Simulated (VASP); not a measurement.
These are LDA (Ceperley-Alder, Perdew-Zunger), VASP's LDA PAW potentials (set 64) (plane waves; VASP) values and carry that method's errors.

Input for VASP

**POSCAR**
```
SnO2
1
    4.5761001609    -0.0000000000     0.0000000000
   -0.0000000000     4.5761001609     0.0000000000
    0.0000000000     0.0000000000     3.1464245715
Sn O
2 4
Direct
  0.0000000000   1.0000000000   1.0000000000
  0.5000000000   0.5000000000   0.5000000000
  0.3052232648   0.3052232648   0.0000000000
  0.8052232648   0.1947767352   0.5000000000
  0.1947767352   0.8052232648   0.5000000000
  0.6947767352   0.6947767352   0.0000000000
```

### KPOINTS
```
Automatic mesh
0
Gamma
5 5 7
0 0 0
```

**INCAR**
```
# general
SYSTEM  = SnO2
PREC    = Accurate
ENCUT   = 620
LREAL   = .FALSE.
LASPH   = .TRUE.

# electronic loop
EDIFF   = 1E-6
NELM    = 100
ALGO    = Normal
LMAXMIX = 4

# smearing
ISMEAR  = 0
SIGMA   = 0.05

# ions
IBRION  = 2
NSW     = 40
ISIF    = 3
EDIFFG  = -0.02
PSTRESS = 200

# output
LWAVE   = .FALSE.
LCHARG  = .FALSE.
```

POTCAR, in this order: Sn_d O (LDA.64 set). Program: vasp_std.

Output of the run:

OSZICAR:
```
       N       E                     dE             d eps       ncg     rms          rms(c)
DAV:   1     0.698349357032E+03    0.69835E+03   -0.29287E+04  1636   0.301E+03
DAV:   2     0.608388475166E+02   -0.63751E+03   -0.61084E+03  1634   0.758E+02
DAV:   3    -0.426396457862E+02   -0.10348E+03   -0.10194E+03  1621   0.244E+02
DAV:   4    -0.482629946757E+02   -0.56233E+01   -0.55904E+01  1791   0.610E+01
DAV:   5    -0.484220406224E+02   -0.15905E+00   -0.15896E+00  1814   0.107E+01    0.168E+01
DAV:   6    -0.420176657267E+02    0.64044E+01   -0.23958E+01  2414   0.724E+01    0.654E+00
DAV:   7    -0.420518061196E+02   -0.34140E-01   -0.21475E+00  1663   0.899E+00    0.345E+00
DAV:   8    -0.419748570458E+02    0.76949E-01   -0.26929E-01  2145   0.636E+00    0.699E-01
DAV:   9    -0.419601504914E+02    0.14707E-01   -0.73152E-02  2336   0.450E+00    0.166E-01
DAV:  10    -0.419602265240E+02   -0.76033E-04   -0.42867E-03  1724   0.515E-01    0.632E-02
DAV:  11    -0.419602347244E+02   -0.82004E-05   -0.22116E-04  2141   0.140E-01    0.211E-02
DAV:  12    -0.419602341927E+02    0.53165E-06   -0.17482E-05  1950   0.822E-02    0.108E-02
DAV:  13    -0.419602317796E+02    0.24131E-05   -0.11791E-05  1896   0.524E-02    0.204E-03
DAV:  14    -0.419602318879E+02   -0.10836E-06   -0.15435E-06  1271   0.145E-02
   1 F= -.33735386E+02 E0= -.33735386E+02  d E =-.337354E+02
```

OUTCAR:
```
------------------------ aborting loop because EDIFF is reached ----------------------------------------
  FORCE on cell =-STRESS in cart. coord.  units (eV):
  Direction    XX          YY          ZZ          XY          YZ          ZX
  --------------------------------------------------------------------------------------
  Total        8.2408666      8.2408666      8.3094918     -0.0000000      0.0000000      0.0000000
  in kB      200.3895635    200.3895635    202.0582932     -0.0000000      0.0000000      0.0000000
  external PRESSURE =       0.9458067 kB  Pullay stress =     200.0000000 kB
  volume of cell :       65.89
      direct lattice vectors                 reciprocal lattice vectors
     4.576100161  0.000000000  0.000000000     0.218526685  0.000000000  0.000000000
     0.000000000  4.576100161  0.000000000     0.000000000  0.218526685  0.000000000
     0.000000000  0.000000000  3.146424571     0.000000000  0.000000000  0.317821062
 POSITION                                       TOTAL-FORCE (eV/Angst)
 -----------------------------------------------------------------------------------
      0.00000      0.00000      0.00000        -0.000000      0.000000     -0.000000
      2.28805      2.28805      1.57321        -0.000000      0.000000     -0.000000
      1.39673      1.39673      0.00000         0.011026      0.011026      0.000000
      3.68478      0.89132      1.57321         0.011026     -0.011026     -0.000000
      0.89132      3.68478      1.57321        -0.011026      0.011026     -0.000000
      3.17937      3.17937      0.00000        -0.011026     -0.011026     -0.000000
 -----------------------------------------------------------------------------------
    total drift:                                0.000000     -0.000000     -0.000000
  FREE ENERGIE OF THE ION-ELECTRON SYSTEM (eV)
  ---------------------------------------------------
  free  energy   TOTEN  =       -41.9602318879 eV

  energy  without entropy=      -41.9602318879  energy(sigma->0) =      -41.96023189
  enthalpy is  TOTEN    =       -33.7353857655 eV   P V=        8.2248461225

 reached required accuracy - stopping structural energy minimisation
```
(Selected blocks of OUTCAR.)

**OUTCAR**
```
 val. band max:        6.8803955720   @ k =   0.0000   0.0000   0.0000

 cond. band min:       8.9702499811   @ k =   0.0000   0.0000   0.0000


 Fermi energy:         7.1251778851

 k-point     1 :       0.0000    0.0000    0.0000
  band No.  band energies     occupation
      1     -14.2947      2.00000
      2     -13.3232      2.00000
      3     -12.9467      2.00000
      4     -12.9176      2.00000
      5     -12.8963      2.00000
      6     -12.8963      2.00000
      7     -12.7198      2.00000
      8     -12.5802      2.00000
      9     -12.5464      2.00000
     10     -12.5464      2.00000
     11     -12.1892      2.00000
     12     -10.1767      2.00000
     13     -10.1767      2.00000
     14      -7.7565      2.00000
     15      -1.6072      2.00000
     16       2.4474      2.00000
     17       2.4994      2.00000
     18       2.4994      2.00000
     19       3.3549      2.00000
     20       4.7323      2.00000
     21       5.1166      2.00000
     22       5.6265      2.00000
     23       5.6265      2.00000
     24       6.0261      2.00000
     25       6.0261      2.00000
     26       6.8804      2.00000
     27       8.9702      0.00000
     28      13.2454      0.00000
     29      13.2454      0.00000
     30      13.4002      0.00000
     31      17.4212      0.00000

 k-point     2 :       0.2000    0.0000    0.0000
  band No.  band energies     occupation
      1     -14.2197      2.00000
      2     -13.3891      2.00000
      3     -13.0005      2.00000
      4     -12.9222      2.00000
      5     -12.8920      2.00000
      6     -12.8917      2.00000
      7     -12.7047      2.00000
      8     -12.5912      2.00000
      9     -12.5521      2.00000
     10     -12.5518      2.00000
     11     -12.1060      2.00000
     12     -10.4931      2.00000
     13      -9.8450      2.00000
     14      -7.8706      2.00000
     15      -1.3583      2.00000
     16       1.8697      2.00000
     17       2.6286      2.00000
...
```

Unless said otherwise, spin-orbit coupling is left out, though it shifts the bands of the heavy elements here.

The compound is SnO2 in the rutile structure. It was relaxed first under an external pressure of 20 GPa, with the rutile symmetry kept. Real SnO2 distorts to the CaCl2 type below this pressure, so this is a symmetry-held structure and not the stable phase.
